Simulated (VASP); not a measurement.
Computed with optB88-vdW, VASP's PBE PAW potentials (set 64) (plane waves; VASP).

A VASP calculation is set up with these files.

File KPOINTS:
```
Automatic mesh
0
Gamma
8 8 4
0 0 0
```

POSCAR:
```
SnS2
1.0
  1.8555689043  -3.2139399093   0.0000000000
  1.8555689043   3.2139399093   0.0000000000
  0.0000000000   0.0000000000   5.9301007061
Sn S
1 2
Cartesian
  0.0000000000   0.0000000000   0.0000000000
  1.8555689043   1.0713154457   1.4832761710
  1.8555689043  -1.0713154457   4.4468245351
```

**INCAR**
```
AGGAC  =  0.0
ALGO  =  Normal
EDIFF  =  1E-7
ENCUT  =  520
GGA  =  BO
ISIF  =  2
ISMEAR  =  -5
LASPH  =  T
LCHARG  =  T
LEFG  =  T
LMAXMIX  =  4
LORBIT  =  11
LREAL  =  F
LUSE_VDW  =  T
LWAVE  =  F
NEDOS  =  601
NELM  =  100
PARAM1  =  0.1833333333
PARAM2  =  0.22
PREC  =  Accurate
SYSTEM  =  SnS2
```

POTCAR, in this order: Sn_d S (PBE.64 set). Program: vasp_std.

What VASP printed:

OUTCAR:
```
 ion  position               nearest neighbor table
   1  0.000  0.000  0.000-   2 2.61   3 2.61   3 2.61   2 2.61   3 2.61   2 2.61
   2  0.333  0.667  0.250-   1 2.61   1 2.61   1 2.61
   3  0.667  0.333  0.750-   1 2.61   1 2.61   1 2.61
  LATTYP: Found a hexagonal cell.
 ALAT       =     3.7111380598
 C/A-ratio  =     1.5979197245
 Subroutine PRICEL returns:
 Original cell was already a primitive cell.
 Subroutine GETGRP returns: Found 12 space group operations
The static configuration has the point symmetry D_3d.
The dynamic configuration has the point symmetry D_3d.
 Subroutine INISYM returns: Found 12 space group operations
 Subroutine IBZKPT returns following result:
 Found     35 irreducible k-points:

 Following reciprocal coordinates:
            Coordinates               Weight
  0.000000  0.000000  0.000000      1.000000
  0.125000  0.000000  0.000000      6.000000
  0.250000  0.000000  0.000000      6.000000
  0.375000  0.000000  0.000000      6.000000
  0.500000  0.000000  0.000000      3.000000
  0.125000  0.125000  0.000000      6.000000
  0.250000  0.125000  0.000000     12.000000
...
```

File OSZICAR:
```
       N       E                     dE             d eps       ncg     rms          rms(c)
DAV:   1     0.211905400247E+03    0.21191E+03   -0.12797E+04  1190   0.179E+03
DAV:   2     0.152884536315E+02   -0.19662E+03   -0.19361E+03  1296   0.411E+02
DAV:   3    -0.676286130438E+01   -0.22051E+02   -0.21736E+02  1525   0.126E+02
DAV:   4    -0.742969808035E+01   -0.66684E+00   -0.66624E+00  1516   0.236E+01
DAV:   5    -0.744803497507E+01   -0.18337E-01   -0.18333E-01  1856   0.381E+00    0.764E+00
DAV:   6    -0.691716246809E+01    0.53087E+00   -0.14431E+00  1777   0.123E+01    0.577E+00
DAV:   7    -0.690316597844E+01    0.13996E-01   -0.27027E-01  1520   0.321E+00    0.232E+00
DAV:   8    -0.690443105211E+01   -0.12651E-02   -0.21723E-02  1524   0.155E+00    0.686E-01
DAV:   9    -0.690482565507E+01   -0.39460E-03   -0.26904E-03  1519   0.461E-01    0.139E-01
DAV:  10    -0.690478222829E+01    0.43427E-04   -0.37906E-04  1624   0.166E-01    0.798E-02
DAV:  11    -0.690481689510E+01   -0.34667E-04   -0.65052E-05  1447   0.618E-02    0.271E-02
DAV:  12    -0.690481518632E+01    0.17088E-05   -0.47018E-06  1699   0.175E-02    0.101E-02
DAV:  13    -0.690481597310E+01   -0.78678E-06   -0.17923E-06  1369   0.136E-02    0.303E-03
DAV:  14    -0.690481594767E+01    0.25437E-07   -0.95303E-08  1069   0.242E-03
   1 F= -.69048159E+01 E0= -.69048159E+01  d E =0.000000E+00
```

OUTCAR:
```
------------------------ aborting loop because EDIFF is reached ----------------------------------------
  FORCE on cell =-STRESS in cart. coord.  units (eV):
  Direction    XX          YY          ZZ          XY          YZ          ZX
  --------------------------------------------------------------------------------------
  Total       -0.0457040     -0.0457040     -0.0325255     -0.0000000      0.0000000     -0.0000000
  in kB       -1.0352798     -1.0352800     -0.7367624     -0.0000000      0.0000000     -0.0000000
  external PRESSURE =      -0.9357741 kB  Pullay stress =       0.0000000 kB
  volume of cell :       70.73
      direct lattice vectors                 reciprocal lattice vectors
     1.855568904 -3.213939909  0.000000000     0.269459139 -0.155572293  0.000000000
     1.855568904  3.213939909  0.000000000     0.269459139  0.155572293  0.000000000
     0.000000000  0.000000000  5.930100706     0.000000000  0.000000000  0.168631200
  FREE ENERGIE OF THE ION-ELECTRON SYSTEM (eV)
  ---------------------------------------------------
  free  energy   TOTEN  =        -6.9048159477 eV

  energy  without entropy=       -6.9048159477  energy(sigma->0) =       -6.90481595

 total charge

# of ion       s       p       d       tot
------------------------------------------
    1        1.033   1.000  10.125  12.158
    2        1.373   2.324   0.000   3.697
    3        1.373   2.324   0.000   3.697
--------------------------------------------------
tot          3.780   5.648  10.125  19.552

 Electric field gradients after diagonalization (V/A^2)
 (convention: |V_zz| > |V_xx| > |V_yy|)
----------------------------------------------------------------------
 ion       V_xx      V_yy      V_zz     asymmetry (V_yy - V_xx)/ V_zz
----------------------------------------------------------------------
   1      -6.889    -6.883    13.772       0.000
   2      23.690    23.689   -47.379       0.000
   3      23.690    23.689   -47.379       0.000
```
(Selected blocks of OUTCAR.)

OUTCAR:
```
 val. band max:        4.1509198409   @ k =   0.0000   0.0000   0.0000

 cond. band min:       5.4218642247   @ k =   0.5000   0.0000   0.2500


 Fermi energy:         4.1920547263

 k-point     1 :       0.0000    0.0000    0.0000
  band No.  band energies     occupation
      1     -16.8604      2.00000
      2     -16.8604      2.00000
      3     -16.8196      2.00000
      4     -16.7997      2.00000
      5     -16.7997      2.00000
      6      -9.3629      2.00000
      7      -7.4540      2.00000
      8      -1.4225      2.00000
      9       3.4724      2.00000
     10       3.4725      2.00000
     11       3.7349      2.00000
     12       3.7349      2.00000
     13       4.1509      2.00000
     14       5.6387      0.00000
     15       7.6971      0.00000
     16       9.3884      0.00000
     17       9.3884      0.00000

 k-point     2 :       0.1250    0.0000    0.0000
  band No.  band energies     occupation
      1     -16.8682      2.00000
      2     -16.8530      2.00000
      3     -16.8141      2.00000
      4     -16.8043      2.00000
      5     -16.7989      2.00000
      6      -9.1998      2.00000
      7      -7.3495      2.00000
      8      -1.4000      2.00000
      9       2.2455      2.00000
     10       2.9810      2.00000
     11       3.1451      2.00000
     12       3.9383      2.00000
     13       4.1420      2.00000
     14       6.4370      0.00000
     15       8.3463      0.00000
     16       9.1598      0.00000
     17       9.6655      0.00000

 k-point     3 :       0.2500    0.0000    0.0000
  band No.  band energies     occupation
      1     -16.8900      2.00000
      2     -16.8392      2.00000
      3     -16.8173      2.00000
      4     -16.7959      2.00000
      5     -16.7930      2.00000
      6      -8.7335      2.00000
      7      -7.1055      2.00000
      8      -1.5649      2.00000
      9       0.8681      2.00000
     10       2.0560      2.00000
     11       2.3343      2.00000
...
```

Unless said otherwise, spin-orbit coupling is left out, though it shifts the bands of the heavy elements here.

The compound is SnS2 in the 1T layered structure. It was relaxed first.
